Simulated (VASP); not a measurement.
Input:

```
CELL_PARAMETERS angstrom
     -0.00653     2.61163     2.61163
      2.60510     0.00000     2.60510
      2.61163     2.61163    -0.00653
ATOMIC_POSITIONS crystal
  Mg 0.00000 0.00000 0.00000
  S  0.50000 0.50000 0.50000
```

Computed with PBE GGA, VASP's PBE PAW potentials (set 64) (plane waves; VASP). Settings: 480 eV cut-off, 8×8×8 Γ-centred mesh, Gaussian smearing of 0.050 eV, potentials Mg S.

What does the run give for the energy per atom (σ→0)?

The energy per atom (σ→0) is -4251 meV/atom.

The compound is MgS in the rock salt structure. This cell was strained or had an atom moved on purpose.
